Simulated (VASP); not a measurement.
# Ta3Si5C5N3 in VASP: further runs, part 3 of 3

VASP 6.6.1. Earlier steps stand in the parts before.

## (5) Molecular dynamics, PBE

Contents of INCAR:

```
SYSTEM = Ta3Si5C5N3
PREC     = Accurate       ! precision mode
ENCUT    = 520            ! plane-wave cutoff, eV
EDIFF    = 1E-5           ! SCF threshold, eV
ISMEAR   = -1             ! smearing method
SIGMA    = 0.1379         ! smearing width, eV
LREAL    = Auto         
LASPH    = .TRUE.         ! aspherical terms in the spheres
NELM     = 100            ! most SCF steps
ALGO     = Normal         ! electronic algorithm
ISIF     = 2              ! what is computed and relaxed
LWAVE    = .FALSE.        ! write WAVECAR
LCHARG   = .TRUE.         ! write CHGCAR
GGA      = PE             ! functional
NBANDS   = 58             ! bands
ISYM     = 0            
IBRION   = 0              ! ionic algorithm
NSW      = 40             ! ionic steps
POTIM    = 2.0            ! step
TEBEG    = 1600.0       
TEEND    = 1600.0       
NELMIN   = 4            
RANDOM_SEED= 23770 0 0    
MDALGO   = 3            
LANGEVIN_GAMMA= 30 30 30 30
```

Contents of KPOINTS:

```
Automatic mesh
0
Gamma
  1 1 1
  0.25 0.25 0.25
```

Contents of POSCAR:

```
Ta3Si5C5N3
1.0
    5.5208870000     -0.3069000000      0.1387320000
   -0.3069000000      5.9781400000     -0.0034560000
    0.1387320000     -0.0034560000      5.8739650000
Si C Ta N
5 5 3 3
Direct
    0.5258520091      0.7216495331      0.1496292314
    0.9173760908      0.4343707524      0.6049425884
    0.1541226594      0.5297740131      0.0774242701
    0.5200261621      0.4083049594      0.8770442003
    0.2541824475      0.0556492212      0.8711498760
    0.4205515309      0.0070076612      0.5022211965
    0.0580325769      0.2657512464      0.0075965803
    0.0009900510      0.6141758830      0.8448593008
    0.1203773247      0.6258483008      0.3888059242
    0.2758115672      0.1924871958      0.5326227073
    0.5031355858      0.6252724254      0.5580442653
    0.9901680366      0.9894467046      0.4530403885
    0.7635058699      0.0354670117      0.9001994469
    0.6453097001      0.9642132720      0.5412805610
    0.0341811625      0.8370208349      0.7464129788
    0.0074934629      0.0600179736      0.1406872090
```

The run is started by

```
$ cat potpaw_PBE.64/Si/POTCAR potpaw_PBE.64/C/POTCAR potpaw_PBE.64/Ta_pv/POTCAR potpaw_PBE.64/N/POTCAR > POTCAR
$ mpirun -np 1 vasp_std > vasp.out
```

It took 6.1 min on 1 thread of Intel Xeon 6975P-C (Granite Rapids), shared host; peak memory 0.34 GiB.

The path:
| step | potential energy change (eV) | largest force (eV/Å) | pressure (GPa) | volume (Å³) | temperature (K) |
| --- | --- | --- | --- | --- | --- |
| 1 | 0.0000 | 5.7923 | 19.54 | 193.20 | 1551 |
| 2 | 0.0118 | 5.0382 | 20.40 | 193.20 | 1625 |
| 3 | -0.0882 | 4.3180 | 21.21 | 193.20 | 1624 |
| 4 | -0.2291 | 4.0527 | 21.97 | 193.20 | 1595 |
| 5 | -0.2399 | 4.3655 | 22.94 | 193.20 | 1763 |
| 6 | -0.1424 | 5.6927 | 23.73 | 193.20 | 1769 |
| 7 | -0.1648 | 5.3247 | 23.55 | 193.20 | 1734 |
| 8 | -0.3301 | 5.8615 | 22.20 | 193.20 | 1795 |
| 9 | -0.5207 | 6.7905 | 20.40 | 193.20 | 1994 |
| 10 | -0.5839 | 7.5391 | 18.44 | 193.20 | 2032 |
| 11 | -0.6402 | 7.9898 | 16.64 | 193.20 | 1838 |
| 12 | -0.8097 | 7.6269 | 14.89 | 193.20 | 1836 |
| 13 | -1.0866 | 5.3934 | 13.03 | 193.20 | 2097 |
| 14 | -1.1807 | 4.7790 | 11.85 | 193.20 | 2322 |
| 15 | -1.0836 | 5.2488 | 11.37 | 193.20 | 2343 |
| 16 | -0.8875 | 5.6905 | 11.67 | 193.20 | 2106 |
| 17 | -0.6920 | 6.3565 | 12.18 | 193.20 | 1883 |
| 18 | -0.6631 | 6.6480 | 12.41 | 193.20 | 1786 |
| 19 | -0.7412 | 6.8179 | 12.46 | 193.20 | 1738 |
| 20 | -1.0068 | 6.5967 | 12.30 | 193.20 | 1678 |
| 21 | -1.2277 | 6.2691 | 12.46 | 193.20 | 1615 |
| 22 | -1.4836 | 5.8661 | 12.42 | 193.20 | 1626 |
| 23 | -1.6170 | 5.7174 | 12.56 | 193.20 | 1575 |
| 24 | -1.6824 | 5.5746 | 12.85 | 193.20 | 1649 |
| 25 | -1.7173 | 5.2782 | 13.29 | 193.20 | 1647 |
| 26 | -1.7718 | 4.9618 | 13.23 | 193.20 | 1506 |
| 27 | -1.9032 | 5.7963 | 13.42 | 193.20 | 1331 |
| 28 | -2.1872 | 6.2222 | 12.87 | 193.20 | 1431 |
| 29 | -2.6596 | 5.2993 | 11.61 | 193.20 | 1823 |
| 30 | -3.1294 | 4.7124 | 10.30 | 193.20 | 2074 |
| 31 | -3.5400 | 4.0411 | 9.25 | 193.20 | 2138 |
| 32 | -3.8119 | 3.3515 | 8.80 | 193.20 | 2166 |
| 33 | -4.0193 | 3.2206 | 8.28 | 193.20 | 2207 |
| 34 | -4.0966 | 3.6528 | 8.39 | 193.20 | 2159 |
| 35 | -3.9292 | 4.4840 | 9.26 | 193.20 | 2061 |
| 36 | -3.5485 | 8.1769 | 10.39 | 193.20 | 1822 |
| 37 | -3.2634 | 10.5969 | 10.96 | 193.20 | 1631 |
| 38 | -3.5010 | 7.7419 | 10.09 | 193.20 | 1827 |
| 39 | -3.6537 | 3.2386 | 9.44 | 193.20 | 1862 |
| 40 | -3.3961 | 4.2442 | 9.50 | 193.20 | 1697 |

Caveat: the k points lie up to 1.14 Å⁻¹ apart; spin-orbit coupling is left out, which moves the levels of the heavy elements.

## (6) Single point, PBE

Contents of INCAR:

```
SYSTEM = Ta3Si5C5N3
PREC = Accurate ; ENCUT = 520
EDIFF = 1E-6 ; ISMEAR = -1
SIGMA = 0.3447 ; LREAL = Auto
LASPH = .TRUE. ; NELM = 100
ALGO = Fast ; ISIF = 2
LWAVE = .FALSE. ; LCHARG = .FALSE.
GGA = PE ; NBANDS = 58
```

Contents of KPOINTS:

```
regular mesh
0
G
  4 4 4
  0 0 0
```

Contents of POSCAR:

```
Ta3Si5C5N3
1.0
    5.5208870000     -0.3069000000      0.1387320000
   -0.3069000000      5.9781400000     -0.0034560000
    0.1387320000     -0.0034560000      5.8739650000
Si C Ta N
5 5 3 3
Direct
    0.7957409199      0.5137922738      0.9882267742
    0.9033871403      0.4453081237      0.6020990455
    0.2216340921      0.4370293151      0.3297005424
    0.4109912077      0.4177362528      0.8088496955
    0.5030575082      0.7743581484      0.0462201948
    0.5411805070      0.0981116626      0.5346493526
    0.1875548564      0.2360759888      0.1104752853
    0.2620768507      0.7390375053      0.7791010826
    0.9621551715      0.6398810793      0.2388374391
    0.6108917164      0.3265165538      0.5049040694
    0.5463649492      0.6960500797      0.4916421762
    0.8748133705      0.0035933051      0.3669362885
    0.6942861158      0.1465008506      0.8590913930
    0.5612734732      0.9881728994      0.3152973165
    0.1176699446      0.8136105431      0.6666303541
    0.9854922618      0.1358102477      0.0423034657
```

Potentials or basis: VASP PAW PBE potentials, release 64 (Si, C, Ta_pv, N).

The run is started by

```
$ cat potpaw_PBE.64/Si/POTCAR potpaw_PBE.64/C/POTCAR potpaw_PBE.64/Ta_pv/POTCAR potpaw_PBE.64/N/POTCAR > POTCAR
$ mpirun -np 1 vasp_std > vasp.out
```

OUTCAR:

```text
SYSTEM = Ta3Si5C5N3
   PREC = Accurate
   ENCUT = 520
   EDIFF = 1E-6
   ISMEAR = -1
   LREAL = Auto
   LASPH = .TRUE.
   NELM = 100
   ISIF = 2
   GGA = PE

 ion  position               nearest neighbor table
   1  0.796  0.514  0.988-   9 1.89  13 2.34   2 2.36   5 2.38   4 2.43
   2  0.903  0.445  0.602-  10 1.81   3 2.33   1 2.36   9 2.43  15 2.43  13 2.49  11 2.71   4 2.92
                            12 2.97   4 3.13
   3  0.222  0.437  0.330-   7 1.76   9 2.07   2 2.33  11 2.47  10 2.58   5 2.89   4 3.06  12 3.06

   4  0.411  0.418  0.809-  10 2.15   8 2.18   7 2.32  13 2.40   1 2.43  11 2.53   5 2.57   2 2.92
                             3 3.06   2 3.13
   5  0.503  0.774  0.046-  14 2.05   8 2.10   1 2.38   4 2.57  13 2.59  11 2.69   3 2.89  12 3.07
                            11 3.29
   6  0.541  0.098  0.535-  10 1.39  14 1.45  13 2.13  12 2.18  11 2.42
   7  0.188  0.236  0.110-  16 1.29   3 1.76   4 2.32  12 2.54
   8  0.262  0.739  0.779-  15 1.18   5 2.10   4 2.18  11 2.28
   9  0.962  0.640  0.239-   1 1.89   3 2.07  12 2.39   2 2.43  11 2.73
  10  0.611  0.327  0.505-   6 1.39   2 1.81   4 2.15  11 2.28  13 2.43   3 2.58  12 2.65
  11  0.546  0.696  0.492-  14 2.03  10 2.28   8 2.28   6 2.42   3 2.47  12 2.53   4 2.53   5 2.69
                             2 2.71   9 2.73   5 3.29  13 3.50
  12  0.875  0.004  0.367-  14 1.77  16 2.10   6 2.18   9 2.39  11 2.53   7 2.54  15 2.60  10 2.65
                             2 2.97   3 3.06   5 3.07  13 3.16  13 3.33
  13  0.694  0.147  0.859-  16 1.99   6 2.13   1 2.34   4 2.40  10 2.43   2 2.49   5 2.59  12 3.16
                            12 3.33  11 3.50
  14  0.561  0.988  0.315-   6 1.45  12 1.77  11 2.03   5 2.05
  15  0.118  0.814  0.667-   8 1.18   2 2.43  12 2.60
  16  0.985  0.136  0.042-   7 1.29  13 1.99  12 2.10

  LATTYP: Found a triclinic cell.
 ALAT       =     5.5311506438
 B/A-ratio  =     1.0822365667
 C/A-ratio  =     1.0622751866
 COS(alpha) =     0.0023751576
 COS(beta)  =     0.0486752975
 COS(gamma) =     0.1066016198

  Lattice vectors:

 A1 = (  -5.5208870000,   0.3069000000,  -0.1387320000)
 A2 = (  -0.3069000000,   5.9781400000,  -0.0034560000)
 A3 = (  -0.1387320000,   0.0034560000,  -5.8739650000)

Analysis of symmetry for initial positions (statically):
=====================================================================
 Subroutine PRICEL returns:
 Original cell was already a primitive cell.

 Routine SETGRP: Setting up the symmetry group for a
 triclinic supercell.

 Subroutine GETGRP returns: Found  1 space group operations
 (whereof  1 operations were pure point group operations)
 out of a pool of  2 trial point group operations.

The static configuration has the point symmetry C_1 .

Analysis of symmetry for dynamics (positions and initial velocities):
=====================================================================
 Subroutine PRICEL returns:
 Original cell was already a primitive cell.

 Routine SETGRP: Setting up the symmetry group for a
 triclinic supercell.

 Subroutine GETGRP returns: Found  1 space group operations
 (whereof  1 operations were pure point group operations)
 out of a pool of  2 trial point group operations.

The dynamic configuration has the point symmetry C_1 .

 Subroutine INISYM returns: Found  1 space group operations
 (whereof  1 operations are pure point group operations),
[... 104 lines left out ...]
  0.250000 -0.250000  0.250000      2.000000
 [... further k-points ...]
   k-points           NKPTS =     36   k-points in BZ     NKDIM =     36   number of bands    NBANDS=     58
   number of dos      NEDOS =    301   number of ions     NIONS =     16
   total plane-waves  NPLWV =  96768
   dimension x,y,z NGX =    42 NGY =   48 NGZ =   48
   dimension x,y,z NGXF=    84 NGYF=   96 NGZF=   96
   ions per type =               5   5   3   3
   NGX,Y,Z   is equivalent  to a cutoff of  12.62, 13.33, 13.58 a.u.
   NGXF,Y,Z  is equivalent  to a cutoff of  25.25, 26.66, 27.16 a.u.
 SYSTEM =  Ta3Si5C5N3
   PREC   = accura    normal or accurate (medium, high low for compatibility)
   ISTART =      0    job   : 0-new  1-cont  2-samecut
   ICHARG =      2    charge: 1-file 2-atom 10-const
   ISPIN  =      1    spin polarized calculation?
   LNONCOLLINEAR =      F non collinear calculations
   LSORBIT =      F    spin-orbit coupling
   LASPH  =      T    aspherical Exc in radial PAW
   ENCUT  =  520.0 eV  38.22 Ry    6.18 a.u.  10.28 11.13 10.92*2*pi/ulx,y,z
   NELM   =    100;   NELMIN=  2; NELMDL= -5     # of ELM steps
   EDIFF  = 0.1E-05   stopping-criterion for ELM
   LREAL  =      T    real-space projection
   EDIFFG = 0.1E-04   stopping-criterion for IOM
   NSW    =      0    number of steps for IOM
   IBRION =     -1    ionic relax: 0-MD 1-quasi-New 2-CG
   NFREE  =      0    steps in history (QN), initial steepest desc. (CG)
   ISIF   =      2    stress and relaxation
   ISYM   =      2    0-nonsym 1-usesym 2-fastsym
   POTIM  = 0.5000    time-step for ionic-motion
   TEBEG  =    0.0;   TEEND  =   0.0 temperature during run
   PSTRESS=    0.0 pullay stress
   NELECT =      88.0000    total number of electrons
   NUPDOWN=      -1.0000    fix difference up-down
   EMIN   =  10.00;   EMAX   =-10.00  energy-range for DOS
   EFERMI =   0.00;   METHOD = LEGACY
   ISMEAR =    -1;   SIGMA  =   0.34  broadening in eV -4-tet -1-fermi 0-gaus
   EFERMI_NEDOS =   21; number of points for ismear=-14 and -15
   IALGO  =     68    algorithm
   IMIX   =      4    mixing-type and parameters
     AMIX     =   0.40;   BMIX     =  1.00
     AMIX_MAG =   1.60;   BMIX_MAG =  1.00
  volume/ion in A,a.u.               =      12.07        81.49
  Fermi-wavevector in a.u.,A,eV,Ry     =   1.259602  2.380303 21.586967  1.586597
  Thomas-Fermi vector in A             =   2.393154
   LORBIT       =      0    0 simple, 1 ext, 2 COOP (PROOUT), +10 PAW based schemes
   GGA     = PE    functional components
   LHFCALC =     F    Hartree Fock is set to
   AEXX    =    0.0000 exact exchange contribution
   IVDW    =     0    specifies the selected vdW correction
   LEPSILON=     F    determine dielectric tensor
   LRPA    =     F    only Hartree local field effects (RPA)
 non-spin polarized calculation
 RMM-DIIS sequential band-by-band and
  energy-cutoff  :      520.00
  volume of cell :      193.20
 maximum number of plane-waves:      5218
 NGX is ok and might be reduce to    42
   NGX = 21   NGY = 23   NGZ = 21

 number of electron      87.9999997 magnetization

 Free energy of the ion-electron system (eV)
  ---------------------------------------------------
  ext. energy  EPLUGINS =         0.00000000
  ---------------------------------------------------
  free energy    TOTEN  =      -118.98168868 eV

  energy without entropy =     -116.46904041  energy(sigma->0) =     -117.72536454

 E-fermi :   7.2897     XC(G=0): -11.3583

 val. band max:        7.2784764123   @ k =   0.2500   0.2500   0.5000
 cond. band min:       7.2929502901   @ k =   0.2500   0.5000   0.5000
 fundamental gap:      0.0144738779
 Fermi energy:         7.2897102898

 k-point     1 :       0.0000    0.0000    0.0000
  band No.  band energies     occupation
      1     -28.7279      2.00000
      2     -28.0659      2.00000
      3     -27.8129      2.00000
      4     -27.5486      2.00000
      5     -27.4983      2.00000
      6     -27.3340      2.00000
[... 1405 lines left out ...]
     55      10.5625      0.00015
     56      10.7709      0.00008

 [... further k-points ...]

 [bands above 56 left out]

------------------------ aborting loop because EDIFF is reached ----------------------------------------

  FORCE on cell =-STRESS in cart. coord.  units (eV):
  Direction    XX          YY          ZZ          XY          YZ          ZX
  --------------------------------------------------------------------------------------
  -------------------------------------------------------------------------------------
  Total       35.7091509     28.1625728     14.2722821     13.7516034     -3.2493616      2.1098716
  in kB      296.1304119    233.5478177    118.3578063    114.0398992    -26.9464485     17.4968355
  external PRESSURE =     216.0120120 kB  Pullay stress =       0.0000000 kB

 VOLUME and BASIS-vectors are now :
 -----------------------------------------------------------------------------
  energy-cutoff  :      520.00
  volume of cell :      193.20
      direct lattice vectors                 reciprocal lattice vectors
     5.520887000 -0.306900000  0.138732000     0.181756601  0.009328367 -0.004287260
    -0.306900000  5.978140000 -0.003456000     0.009328367  0.167754930 -0.000121618
     0.138732000 -0.003456000  5.873965000    -0.004287260 -0.000121618  0.170343943

 POSITION                                       TOTAL-FORCE (eV/Angst)
 -----------------------------------------------------------------------------------
      4.37261      2.82389      5.91343         0.306905      2.763268      1.819496
      4.93436      2.38278      3.66050         2.055477      1.424611     -1.093267
      1.13523      2.54346      1.96589        -0.685951      2.130182      0.014370
      2.25305      2.36836      4.80673        -2.536679      0.431424      1.463335
      2.54609      4.47467      0.33861        -1.840774     -0.082634     -0.811071
      3.03186      0.41859      3.21525        -1.093841     -1.535206     -1.288215
[... 8 lines left out ...]
      0.49243      4.82546      3.92928        -3.097417      2.231882     -3.568797
      5.40498      0.50930      0.38474         0.045428      0.416903      0.074588
 -----------------------------------------------------------------------------------
    total drift:                               -0.003714      0.005311     -0.001707

  FREE ENERGIE OF THE ION-ELECTRON SYSTEM (eV)
  ---------------------------------------------------
  free  energy   TOTEN  =      -118.9816886795 eV

  energy  without entropy=     -116.4690404096  energy(sigma->0) =     -117.72536454
```

Run time: 5.1 min. Hardware: 1 thread of Intel Xeon 6975P-C (Granite Rapids), shared host; peak memory 0.45 GiB.

Results:

```
Free energy            : -118.9817 eV
Pressure               : 21.6 GPa
Largest force          : 12.071 eV/Å
Band gap on the k mesh : zero (bands 44 and 45 overlap by 0.15 eV)
```

Forces in eV/Å, atoms in the order of the input:
```
Si   0.307  2.763  1.819
Si   2.055  1.425 -1.093
Si  -0.686  2.130  0.014
Si  -2.537  0.431  1.463
Si  -1.841 -0.083 -0.811
C   -1.094 -1.535 -1.288
C    1.246 -0.766 -1.931
C    3.948 -1.303  4.345
C   -0.725  0.862  0.303
C   -1.011  1.744  0.958
Ta  -1.202 -3.926  1.173
Ta  11.941  0.628  1.652
Ta  -0.116 -5.431 -0.047
N   -7.234  0.411 -3.065
N   -3.097  2.232 -3.569
N    0.045  0.417  0.075
```

Stress tensor (GPa, compression positive):
```
29.61 11.40  1.75
11.40 23.35 -2.69
 1.75 -2.69 11.84
```

Levels at points of the mesh, in eV from the Fermi level:
| k point | band 42 | band 43 | band 44 | band 45 | band 46 | band 47 |
| --- | --- | --- | --- | --- | --- | --- |
| (0.00, 0.00, 0.00) | -0.70 | -0.38 | -0.04 | 0.12 | 0.46 | 0.80 |
| (0.50, 0.00, 0.00) | -0.58 | -0.45 | -0.38 | 0.12 | 0.44 | 0.94 |
| (0.00, 0.50, 0.00) | -0.65 | -0.51 | -0.16 | 0.21 | 0.63 | 0.73 |
| (0.50, 0.50, 0.00) | -0.65 | -0.45 | -0.06 | 0.00 | 0.39 | 0.80 |
| (0.00, 0.00, 0.50) | -0.65 | -0.34 | -0.25 | -0.13 | 0.16 | 0.59 |
| (0.50, 0.00, 0.50) | -0.57 | -0.24 | -0.15 | 0.33 | 0.51 | 0.59 |
| (0.00, 0.50, 0.50) | -1.14 | -0.95 | -0.44 | 0.05 | 0.56 | 0.79 |
| (0.50, 0.50, 0.50) | -0.70 | -0.60 | -0.34 | 0.03 | 0.30 | 0.78 |

Caveat: the atoms stand as in a frame of molecular dynamics; so wide a smearing shifts energies and pressures; spin-orbit coupling is left out, which moves the levels of the heavy elements.

## (7) Summary

```tsv
task	cell	k mesh	smearing	pressure (GPa)	largest force (eV/Å)
single point	as given, atomic positions A	1 × 1 × 1, shifted	fermi-dirac 0.1379 eV	5.3	3.89
single point	as given, atomic positions B	1 × 1 × 1, shifted	fermi-dirac 0.1379 eV	5.6	4.82
single point	as given, atomic positions C	1 × 1 × 1, shifted	fermi-dirac 0.1379 eV	5.4	3.34
molecular dynamics	as given, atomic positions D	1 × 1 × 1, shifted	fermi-dirac 0.1379 eV	-	-
single point	as given, atomic positions E	4 × 4 × 4	fermi-dirac 0.3447 eV	21.6	12.07
```

Alike in all rows: level PBE; potentials or basis VASP PAW PBE potentials, release 64 (Si, C, Ta_pv, N); no spin polarisation; cutoff (eV) 520.

Caveats: some runs use coarse meshes; spin-orbit coupling is left out, which moves the levels of the heavy elements; the atoms stand as in a frame of molecular dynamics (at least some runs); so wide a smearing shifts energies and pressures (at least some runs).

Absolute energies hang on the potentials; compare differences alone.
